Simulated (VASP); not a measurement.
Shape and ions are relaxed at each volume.

Input:

```xyz
6
Lattice="4.4891 0.0000 0.0000 0.0000 4.4891 0.0000 0.0000 0.0000 3.1560" Properties=species:S:1:pos:R:3 pbc="T T T"
Ir     0.0000     0.0000     0.0000
Ir     2.2446     2.2446     1.5780
O      1.3856     1.3856     0.0000
O      3.6301     0.8590     1.5780
O      0.8590     3.6301     1.5780
O      3.1036     3.1036     0.0000
```

The numbers are results of AM05 GGA, VASP's PBE PAW potentials (set 64) (plane waves; VASP), not measurements. Numerical set-up: 520 eV cut-off, 7×7×10 Γ-centred mesh, first-order Methfessel-Paxton smearing of 0.10 eV, potentials Ir O.

**Question.** Give the energy at these volumes per atom, relative to the lowest: 9.95, 10.27, 10.59, 10.90, 11.22 Å³.

**Answer.** 40.4, 9.9, 0.0, 7.5, 29.5 meV/atom. A third-order Birch-Murnaghan fit gives B0 = 289 GPa and B0′ = 4.8.

The compound is IrO2 in the rutile structure. It was relaxed first.
